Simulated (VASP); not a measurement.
Consider the following.

```
CELL_PARAMETERS angstrom
      4.64527     0.00000     0.00000
      0.00000     4.64527     0.00000
      0.00000     0.00000     3.20329
ATOMIC_POSITIONS crystal
  Co 0.00000 0.00000 0.00000
  Co 0.50000 0.50000 0.50000
  F  0.30396 0.30396 0.00000
  F  0.69604 0.69604 0.00000
  F  0.19604 0.80396 0.50000
  F  0.80396 0.19604 0.50000
```

These are r2SCAN meta-GGA, VASP's PBE PAW potentials (set 64) (plane waves; VASP 6.6.1) values and carry that method's errors. Run with 520 eV cut-off, 6×6×8 Γ-centred mesh, tetrahedra with Blöchl corrections, potentials Co F.

The cores are frozen, which limits the accuracy of field gradients. The run has a spin-polarised start. Other spin orders were not tried in this run. Real CoF2 is antiferromagnetic at low temperature; that order was not set here.

Problem. Give the principal components of the electric field gradient (V/Å²) and the asymmetry η at each nucleus.

Solution. 
```tsv
atom	Vxx	Vyy	Vzz	η
Co1	52.9	51.7	-104.6	0.01
Co2	52.9	51.7	-104.6	0.01
F3	50.7	18.1	-68.8	0.47
F4	50.7	18.1	-68.8	0.47
F5	50.7	18.1	-68.8	0.47
F6	50.7	18.1	-68.8	0.47
```

The structure comes from a computed database's CoF2 entry (P4_2/mnm); how it stands against other phases isn't given here. It was relaxed first.
